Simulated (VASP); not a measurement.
Computed with PBE GGA, VASP's PBE PAW potentials (set 64) (plane waves; VASP).

Input for VASP

INCAR:
```
! general
SYSTEM = KF(110) slab
PREC   = Normal
ENCUT  = 450
LREAL  = F
LASPH  = T

! electronic loop
EDIFF  = 1E-6
NELM   = 100
NELMIN = 4
ALGO   = Normal

! smearing
ISMEAR = 0
SIGMA  = 0.05

! functional
GGA    = PE

! output
LWAVE  = F
LCHARG = F
LORBIT = 11
LVHAR  = T

! other
LDIPOL = T
IDIPOL = 3
DIPOL  = 0.5 0.5 0.5
```

### KPOINTS
```
Automatic mesh
0
Gamma
5 4 1
0 0 0
```

File POSCAR:
```
KF(110) slab
1
    3.8330522793     0.0000000000     0.0000000000
    0.0000000000     5.4207549190     0.0000000000
    0.0000000000     0.0000000000    26.6975361288
K F
6 6
Direct
  0.0000000000   0.0000000000   0.3228581376
  0.5000000000   0.5000000000   0.3895839874
  0.0000000000   0.0000000000   0.4645686423
  0.5000000000   0.5000000000   0.5354313577
  0.0000000000   0.0000000000   0.6104160126
  0.5000000000   0.5000000000   0.6771418624
  0.5000000000   0.0000000000   0.3889230590
  0.0000000000   0.5000000000   0.3236408480
  0.5000000000   0.0000000000   0.5352051942
  0.0000000000   0.5000000000   0.4647948058
  0.5000000000   0.0000000000   0.6763591520
  0.0000000000   0.5000000000   0.6110769410
```

POTCAR, in this order: K_sv F (PBE.64 set). Program: vasp_std. Read from the step before: WAVECAR.

Output of the run:

File OUTCAR:
```
 ion  position               nearest neighbor table
   1  0.000  0.000  0.323-   7 2.60   7 2.60   8 2.71   8 2.71   2 3.77   2 3.77   2 3.77   2 3.77
                             3 3.78
   2  0.500  0.500  0.390-   8 2.60   8 2.60   7 2.71   7 2.71  10 2.78  10 2.78   1 3.77   1 3.77
                             1 3.77   1 3.77
   3  0.000  0.000  0.465-   9 2.69   9 2.69  10 2.71  10 2.71   7 2.78   7 2.78   1 3.78
   4  0.500  0.500  0.535-  10 2.69  10 2.69   9 2.71   9 2.71  12 2.78  12 2.78   6 3.78
   5  0.000  0.000  0.610-  11 2.60  11 2.60  12 2.71  12 2.71   9 2.78   9 2.78   6 3.77   6 3.77
                             6 3.77   6 3.77
   6  0.500  0.500  0.677-  12 2.60  12 2.60  11 2.71  11 2.71   5 3.77   5 3.77   5 3.77   5 3.77
                             4 3.78
   7  0.500  0.000  0.389-   1 2.60   1 2.60   2 2.71   2 2.71   3 2.78   3 2.78
   8  0.000  0.500  0.324-   2 2.60   2 2.60   1 2.71   1 2.71
   9  0.500  0.000  0.535-   3 2.69   3 2.69   4 2.71   4 2.71   5 2.78   5 2.78
  10  0.000  0.500  0.465-   4 2.69   4 2.69   3 2.71   3 2.71   2 2.78   2 2.78
  11  0.500  0.000  0.676-   5 2.60   5 2.60   6 2.71   6 2.71
  12  0.000  0.500  0.611-   6 2.60   6 2.60   5 2.71   5 2.71   4 2.78   4 2.78
  LATTYP: Found a simple orthorhombic cell.
 ALAT       =     3.8330522793
 B/A-ratio  =     1.4142136668
 C/A-ratio  =     6.9650853115
 Subroutine PRICEL returns:
 Original cell was already a primitive cell.
 Subroutine GETGRP returns: Found  8 space group operations
The static configuration has the point symmetry C_2v.
 The point group associated with its full space group is D_2h.
The dynamic configuration has the point symmetry C_2v.
 Subroutine INISYM returns: Found  8 space group operations
 Subroutine IBZKPT returns following result:
 Found      9 irreducible k-points:

 Following reciprocal coordinates:
            Coordinates               Weight
  0.000000  0.000000  0.000000      1.000000
  0.200000  0.000000  0.000000      2.000000
  0.400000  0.000000  0.000000      2.000000
  0.000000  0.250000  0.000000      2.000000
  0.200000  0.250000  0.000000      4.000000
  0.400000  0.250000  0.000000      4.000000
  0.000000  0.500000  0.000000      1.000000
...
```

OSZICAR:
```
       N       E                     dE             d eps       ncg     rms          rms(c)
DAV:   1    -0.488038958647E+02   -0.48804E+02   -0.71205E-05  1012   0.432E-02    0.601E-03
DAV:   2    -0.488038948600E+02    0.10047E-05   -0.12930E-05  1250   0.168E-02    0.345E-03
DAV:   3    -0.488038933798E+02    0.14802E-05   -0.27824E-06   962   0.923E-03    0.155E-03
DAV:   4    -0.488038929472E+02    0.43265E-06   -0.55592E-07   724   0.379E-03
   1 F= -.48803893E+02 E0= -.48803893E+02  d E =-.346416E-16
```

OUTCAR:
```
------------------------ aborting loop because EDIFF is reached ----------------------------------------
  FORCE on cell =-STRESS in cart. coord.  units (eV):
  Direction    XX          YY          ZZ          XY          YZ          ZX
  --------------------------------------------------------------------------------------
  Total       -0.2403156     -4.5810867     -2.1350674      0.0000000      0.0000000      0.0000000
  in kB       -0.6940917    -13.2313267     -6.1666097      0.0000000      0.0000000      0.0000000
  external PRESSURE =      -6.6973427 kB  Pullay stress =       0.0000000 kB
  volume of cell :      554.72
      direct lattice vectors                 reciprocal lattice vectors
     3.833052279  0.000000000  0.000000000     0.260888693  0.000000000  0.000000000
     0.000000000  5.420754919  0.000000000     0.000000000  0.184476150  0.000000000
     0.000000000  0.000000000 26.697536129     0.000000000  0.000000000  0.037456640
 POSITION                                       TOTAL-FORCE (eV/Angst)
 -----------------------------------------------------------------------------------
      0.00000      0.00000      8.61952         0.000000      0.000000     -0.016631
      1.91653      2.71038     10.40093         0.000000      0.000000      0.011151
      0.00000      0.00000     12.40284         0.000000      0.000000     -0.020183
      1.91653      2.71038     14.29470         0.000000      0.000000      0.020183
      0.00000      0.00000     16.29660         0.000000      0.000000     -0.011151
      1.91653      2.71038     18.07802         0.000000      0.000000      0.016631
      1.91653      0.00000     10.38329         0.000000      0.000000      0.015568
      0.00000      2.71038      8.64041         0.000000      0.000000      0.032995
      1.91653      0.00000     14.28866         0.000000      0.000000     -0.016281
      0.00000      2.71038     12.40888         0.000000      0.000000      0.016281
      1.91653      0.00000     18.05712         0.000000      0.000000     -0.032995
      0.00000      2.71038     16.31425         0.000000      0.000000     -0.015568
 -----------------------------------------------------------------------------------
    total drift:                                0.000000      0.000000      0.000000
  FREE ENERGIE OF THE ION-ELECTRON SYSTEM (eV)
  ---------------------------------------------------
  free  energy   TOTEN  =       -48.8038929472 eV

  energy  without entropy=      -48.8038929472  energy(sigma->0) =      -48.80389295

 total charge

# of ion       s       p       d       tot
------------------------------------------
    1        1.956   5.578   0.029   7.563
    2        1.958   5.589   0.033   7.579
    3        1.957   5.586   0.028   7.571
    4        1.957   5.586   0.028   7.571
    5        1.958   5.589   0.033   7.579
    6        1.956   5.578   0.029   7.563
    7        1.744   4.354   0.000   6.098
    8        1.744   4.338   0.000   6.082
    9        1.744   4.350   0.000   6.093
   10        1.744   4.350   0.000   6.093
   11        1.744   4.338   0.000   6.082
   12        1.744   4.354   0.000   6.098
--------------------------------------------------
tot         22.204  59.590   0.180  81.974
```
(Selected blocks of OUTCAR.)

At this cut-off the stress carries a Pulay error, which pulls relaxed volumes low.

The cell is a thin slab with vacuum, built from KF (rock salt): (110) face.
